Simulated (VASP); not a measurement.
MnAs (relaxed from the NiAs type structure, space group P6_3/mmc): computed properties

Calculation: PBEsol GGA, VASP's PBE PAW potentials (set 64) (plane waves; VASP).

```json
{
 "space_group": "P6_3/mmc (194)",
 "cell": "a = b = 3.5735 Å, c = 5.3056 Å, α = β = 90.00°, γ = 120.00°",
 "volume_per_atom": "14.67 Å³/atom",
 "band gap (over mesh and band path)": "none (metal, semimetal or under 0.01 eV)",
 "cell_moment": "4.83 μB",
 "density": "7.35 g/cm³"
}
```

```cif
data_As2Mn2
_chemical_formula_sum 'Mn2 As2'
_space_group_name_H-M_alt 'P 1'
_space_group_IT_number 1
_cell_length_a 3.57352
_cell_length_b 3.57352
_cell_length_c 5.30560
_cell_angle_alpha 90.000
_cell_angle_beta 90.000
_cell_angle_gamma 120.000
loop_
_space_group_symop_operation_xyz
  'x, y, z'
loop_
_atom_site_label
_atom_site_type_symbol
_atom_site_fract_x
_atom_site_fract_y
_atom_site_fract_z
_atom_site_occupancy
Mn1 Mn 0.00000 0.00000 0.00000 1
Mn2 Mn 0.00000 0.00000 0.50000 1
As1 As 0.33333 0.66667 0.25000 1
As2 As 0.66667 0.33333 0.75000 1
```
Starting moments (μB, in the order of the record's atoms Mn Mn As As): 2.4 2.4 -0.1 -0.1.

The structure was generated: MnAs was put into the NiAs type (P6_3/mmc), the structure of its known ferromagnetic phase, and run ferromagnetic. The volume and moment found here are well below the measured ones. It was relaxed first, which changed the volume by -30 %. Symmetry was kept, so distortions that lower it aren't found.
